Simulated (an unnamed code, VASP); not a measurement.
# Cross-check of C (amorphous carbon) between VASP and the unnamed code, part 2 of 2

Aim: how closely do two programs agree when they are given the same cell, functional and k mesh? Of the first pair: The structure shown is the start of the unnamed-code relaxation below; VASP solves that cell, so the two are compared at the walk's first step.

VASP 6.6.1 and the unnamed code.

So far: Starting point; the unnamed code: relaxation, PBEsol; VASP: single point, PBEsol, start cell, pair 1.

### Step 4. Differences

Known differences besides the potentials themselves: the cutoff is 420 eV in the unnamed code and 520 eV in VASP (PREC = Accurate, projectors in real space); the unnamed code makes its cores anew for this functional, VASP keeps those of its PBE data sets. Total energies have different zeros and are not compared.

Forces on 9 of the 100 atoms, those with the largest forces and the largest differences (eV/Å; atoms numbered as in POSCAR):

```tsv
atom	unnamed code x, y, z	VASP x, y, z
C2	-2.304, -4.972, -0.628	-2.317, -5.014, -0.649
C3	0.660, -3.498, 4.079	0.664, -3.502, 4.108
C16	-0.080, 3.522, -2.447	-0.100, 3.527, -2.493
C29	0.597, 4.592, -0.773	0.613, 4.605, -0.767
C36	1.798, 0.520, -4.167	1.805, 0.508, -4.171
C37	-3.751, -2.046, -1.582	-3.786, -2.048, -1.587
C52	-0.140, -3.998, 2.220	-0.148, -4.005, 2.207
C55	-3.050, -0.872, -0.077	-3.093, -0.852, -0.051
C67	-3.348, -1.230, -3.054	-3.336, -1.235, -3.057
```

The forces differ by 15 meV/Å r.m.s., which is 0.9 % of the r.m.s. force of 1.638 eV/Å (both taken over all components).

### Step 5. The unnamed code: relaxation, PBEsol

This run makes the geometry at which the two programs are then compared. The cell compared in this pair holds 1008.19 Å³, against 1147.57 Å³ for the pair before.

The structure compared here is the end of the unnamed-code relaxation.

This is the run of step 2 again, met here at its other cell.

### Step 6. VASP: single point, PBEsol, relaxed cell, pair 2

The same cell, functional, mesh and smearing now go to VASP, with its own data sets.

The input, INCAR:

```
SYSTEM = C
PREC = Accurate
ENCUT = 600
EDIFF = 1E-06
NELM = 120
ISMEAR = -1
SIGMA = 0.05
LREAL = Auto
ALGO = Normal
GGA = PS
NBANDS = 272
LORBIT = 11
LWAVE = .FALSE.
LCHARG = .FALSE.
ISIF = 2
LASPH = .TRUE.
GGA_COMPAT = .FALSE.
EFERMI = MIDGAP
NCORE = 2
```

The input, POSCAR:

```
C
1.0
   10.0994460000     -0.1937470000     -0.4634680000
   -0.1937470000      9.9924170000     -0.2664170000
   -0.4634680000     -0.2664170000     10.0227870000
C
100
Direct
    0.1796600000      0.1747100000      0.1082200000
    0.1152300000      0.5059100000      0.8905700000
    0.6367900000      0.6059300000      0.1106800000
    0.1038400000      0.0450100000      0.6390300000
    0.5108600000      0.6711300000      0.0979400000
    0.6650900000      0.3139900000      0.5289500000
    0.7053500000      0.6186900000      0.9908000000
    0.0988000000      0.7071000000      0.7545000000
    0.1589300000      0.9494500000      0.0918900000
    0.7990000000      0.0272500000      0.6884100000
    0.7304500000      0.8192700000      0.8552600000
    0.2364700000      0.8065900000      0.2723100000
    0.0980400000      0.9708800000      0.7605700000
    0.0308400000      0.6310300000      0.6347400000
    0.1965400000      0.2449700000      0.5397500000
    0.1241100000      0.6509200000      0.8750200000
    0.8017900000      0.5360600000      0.7902400000
    0.3134300000      0.3348400000      0.5594500000
    0.0137900000      0.3889600000      0.5575200000
    0.1587100000      0.0260000000      0.3225200000
    0.1686600000      0.0702500000      0.1827700000
    0.4928200000      0.3703500000      0.7555700000
    0.3033100000      0.5950600000      0.2088500000
    0.4259200000      0.1664000000      0.9128000000
    0.0284000000      0.9825500000      0.5291600000
    0.0313000000      0.6910700000      0.4039500000
    0.9062900000      0.7382400000      0.0297700000
    0.9236300000      0.6967700000      0.1599700000
    0.6222200000      0.9100500000      0.8744200000
    0.8349700000      0.8908000000      0.6486900000
[... 64 atom lines left out ...]
    0.8960100000      0.4276000000      0.7704000000
    0.0710800000      0.2706500000      0.9095800000
    0.7884800000      0.2609400000      0.9823800000
    0.2603000000      0.8511600000      0.6159300000
    0.3452400000      0.4017700000      0.9423100000
    0.1954400000      0.2388300000      0.9971900000
```

The input, KPOINTS:

```
Automatic mesh
0
Gamma
1 1 1
0 0 0
```

The projector-augmented-wave data sets are C (PBE family, release 64).

The run is started by

```sh
> mpirun -np 8 vasp_gam
```

Numbers of over 12 decimals in the logs are rounded to 6 here.

Log:

```text
[banner, memory and clock lines left out]
running    8 mpi-ranks, on    1 nodes
[...]
[... a notice as in an earlier step ...]

 LDA part: xc-table for (Slater+PW92), standard interpolation
 POSCAR, INCAR and KPOINTS ok, starting setup
[...]
entering main loop
       N       E                     dE             d eps       ncg     rms          rms(c)
DAV:   1     0.311389714692E+04    0.31139E+04   -0.24605E+05   544   0.161E+03
DAV:   2    -0.621617184354E+03   -0.37355E+04   -0.35309E+04   696   0.351E+02
DAV:   3    -0.925280888038E+03   -0.30366E+03   -0.29577E+03   648   0.994E+01
DAV:   4    -0.935172728705E+03   -0.98918E+01   -0.98142E+01   672   0.190E+01
[...]
DAV:  17    -0.880530279072E+03   -0.21085E-04   -0.16314E-05   624   0.857E-03    0.363E-03
DAV:  18    -0.880530282095E+03   -0.30224E-05   -0.21498E-06   448   0.332E-03    0.170E-03
DAV:  19    -0.880530282941E+03   -0.84668E-06   -0.60183E-07   400   0.190E-03
   1 F= -.88053028E+03 E0= -.88052211E+03  d E =-.163518E-01
```

Parts of OUTCAR (step 6):

```text
  FREE ENERGIE OF THE ION-ELECTRON SYSTEM (eV)
  ---------------------------------------------------
  free  energy   TOTEN  =      -880.5302829414 eV

  energy  without entropy=     -880.5139311849  energy(sigma->0) =     -880.52210706
```

The run ends at a pressure of 0.19 GPa, with forces up to 0.11 eV/Å.

### Step 7. Comparison

What differs besides the data sets and the points named for the pairs above, as far as they apply: the cutoff is 420 eV in the unnamed code and 600 eV in VASP (PREC = Accurate, projectors in real space). Total energies have different zeros and are not compared.

The two programs side by side:

```tsv
quantity	unnamed code	VASP	difference
pressure (GPa)	0.01	0.19	-0.18
gap on the k mesh (eV)	0.443	0.443	-0.001
```

Forces on 7 of the 100 atoms, those with the largest forces and the largest differences (eV/Å; atoms numbered as in POSCAR):

```tsv
atom	unnamed code x, y, z	VASP x, y, z
C22	0.000, 0.003, 0.003	0.009, -0.038, -0.093
C74	0.001, -0.002, -0.002	0.061, -0.022, 0.064
C75	-0.007, 0.000, 0.003	-0.067, 0.059, 0.064
C79	-0.001, -0.002, -0.003	-0.056, 0.018, -0.035
C91	-0.003, -0.001, -0.004	-0.011, 0.030, 0.086
C97	0.008, 0.001, 0.002	0.092, -0.025, -0.037
C98	0.004, 0.000, 0.000	-0.010, -0.010, -0.088
```

The forces differ by 23 meV/Å r.m.s., where the r.m.s. force is 0.004 eV/Å in the unnamed code and 0.023 eV/Å in VASP: the atoms lie near their places of rest in the unnamed code, so a percentage would say little (all taken over all components). A gap on the mesh is an upper bound, since the band edges may lie between its points.

### Step 8. Summary of results

- r.m.s. force difference (single point, PBEsol, start cell, pair 1): 0.89 % of the r.m.s. force
- r.m.s. force difference (single point, PBEsol, relaxed cell, pair 2): 23 meV/Å

**Reading.** The r.m.s. force difference is 23 meV/Å (single point, PBEsol, relaxed cell, pair 2), beyond the 12 meV/Å picked in this series as the mark of a large difference. What causes the difference of the single point, PBEsol, relaxed cell, pair 2 pair stays open here. Such differences can come from data sets, numerical settings and the points named under the comparisons, not from the functional's error against experiment.

[Lines on the potential files, build, host, timing and source positions are cut from VASP's logs without a mark.]

[Logs are printed without paths, hosts, clocks, repeated set-up lines and the standing remarks that a program may print on its own settings, such as how far it seeks lower states.]

[Hosts, paths, dates, database ids (printed as entryN), source tags and the programs' standing remarks are cut or masked in the printed files.]

[VASP runs that did not converge can be left out without a line of their own.]
